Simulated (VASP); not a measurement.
Level of theory: rev-vdW-DF2, VASP's PBE PAW potentials (set 64) (plane waves; VASP).

The input files of a VASP run:

**INCAR**
```
SYSTEM  =  Sc
PREC  =  Accurate; ENCUT  =  520; LREAL  =  F
LASPH  =  T; ICHARG  =  11
EDIFF  =  1E-7; NELM  =  100; ALGO  =  Normal
LMAXMIX  =  4
ISMEAR  =  0; SIGMA  =  0.05
GGA  =  MK; LUSE_VDW  =  T; AGGAC  =  0.0
PARAM1  =  0.1234568; PARAM2  =  0.7114; ZAB_VDW  =  -1.8867
LWAVE  =  F; LCHARG  =  F; LORBIT  =  11
```

**KPOINTS**
```
k-points along high-symmetry lines
10
Line-mode
Reciprocal
  0.000000   0.000000   0.000000 ! GAMMA
  0.000000   0.500000   0.000000 ! M

  0.000000   0.500000   0.000000 ! M
 -0.333333   0.666667   0.000000 ! K

 -0.333333   0.666667   0.000000 ! K
  0.000000   0.000000   0.000000 ! GAMMA

  0.000000   0.000000   0.000000 ! GAMMA
  0.000000   0.000000   0.500000 ! A

  0.000000   0.000000   0.500000 ! A
  0.000000   0.500000   0.500000 ! L

  0.000000   0.500000   0.500000 ! L
 -0.333333   0.666667   0.500000 ! H

 -0.333333   0.666667   0.500000 ! H
  0.000000   0.000000   0.500000 ! A

  0.000000   0.500000   0.500000 ! L
  0.000000   0.500000   0.000000 ! M

 -0.333333   0.666667   0.500000 ! H
 -0.333333   0.666667   0.000000 ! K
```

**POSCAR**
```
Sc
10.199720
  0.1612477138  -0.2792892245   0.0000000000
  0.1612477138   0.2792892245   0.0000000000
  0.0000000000   0.0000000000   0.5000000207
Sc
2
direct
  0.3333330000   0.6666670000   0.2500000000
  0.6666670000   0.3333330000   0.7500000000
```

POTCAR, in this order: Sc_sv (PBE.64 set). Program: vasp_std. Read from the step before: CHGCAR.

The resulting files:

**OSZICAR**
```
       N       E                     dE             d eps       ncg     rms          rms(c)
DAV:   1     0.396251231410E+03    0.39625E+03   -0.11432E+04  2700   0.159E+03
DAV:   2     0.135091548829E+02   -0.38274E+03   -0.37782E+03  3508   0.667E+02
DAV:   3    -0.742065845164E+01   -0.20930E+02   -0.20202E+02  4414   0.181E+02
DAV:   4    -0.798308452900E+01   -0.56243E+00   -0.41943E+00  4079   0.229E+01
DAV:   5    -0.799383487546E+01   -0.10750E-01   -0.10636E-01  4420   0.329E+00
DAV:   6    -0.799397483285E+01   -0.13996E-03   -0.13992E-03  4176   0.373E-01
DAV:   7    -0.799397816031E+01   -0.33275E-05   -0.33276E-05  4351   0.590E-02
DAV:   8    -0.799397826115E+01   -0.10084E-06   -0.10040E-06  4231   0.972E-03
DAV:   9    -0.799397826326E+01   -0.21173E-08   -0.25710E-08  2990   0.200E-03
   1 F= -.79939783E+01 E0= -.79912014E+01  d E =-.555365E-02
```

### OUTCAR
```
 val. band max:        3.8200427542   @ k =  -0.2963   0.5926   0.5000

 cond. band min:       3.8453601207   @ k =   0.0000   0.5000   0.5000



 k-point     1 :       0.0000    0.0000    0.0000
  band No.  band energies     occupation
      1     -45.4118      2.00000
      2     -45.3279      2.00000
      3     -24.3773      2.00000
      4     -23.9978      2.00000
      5     -23.9978      2.00000
      6     -23.9222      2.00000
      7     -23.9222      2.00000
      8     -23.8865      2.00000
      9      -1.3851      2.00000
     10       2.0970      2.00000
     11       4.5372      0.00000
     12       5.3594      0.00000
     13       5.3594      0.00000
     14       5.6609      0.00000
     15       5.8338      0.00000

 k-point     2 :       0.0000    0.0556    0.0000
  band No.  band energies     occupation
      1     -45.4101      2.00000
      2     -45.3274      2.00000
      3     -24.3727      2.00000
      4     -24.0063      2.00000
      5     -24.0008      2.00000
      6     -23.9312      2.00000
      7     -23.9232      2.00000
      8     -23.8887      2.00000
      9      -1.3159      2.00000
     10       2.1543      2.00000
     11       4.4640      0.00000
     12       5.2198      0.00000
     13       5.4099      0.00000
     14       5.7584      0.00000
     15       5.7964      0.00000

 k-point     3 :       0.0000    0.1111    0.0000
  band No.  band energies     occupation
      1     -45.4053      2.00000
      2     -45.3259      2.00000
      3     -24.3594      2.00000
      4     -24.0309      2.00000
      5     -24.0093      2.00000
      6     -23.9570      2.00000
      7     -23.9263      2.00000
      8     -23.8952      2.00000
      9      -1.1114      2.00000
     10       2.3181      2.00000
     11       4.2731      0.00000
     12       4.9528      0.00000
     13       5.5596      0.00000
     14       5.6644      0.00000
     15       5.9084      0.00000

...
```

The density is held fixed in this step, so its total energy and stress have no physical meaning.

Sc is a metal: the number of filled bands changes along the path. The "val. band max" and "cond. band min" are only the sampled levels next to the Fermi level, and the small distance between them comes from the coarse sampling of the path and is no band gap.

The crystal is Sc in the hcp structure, run without spin polarization. It was relaxed first.
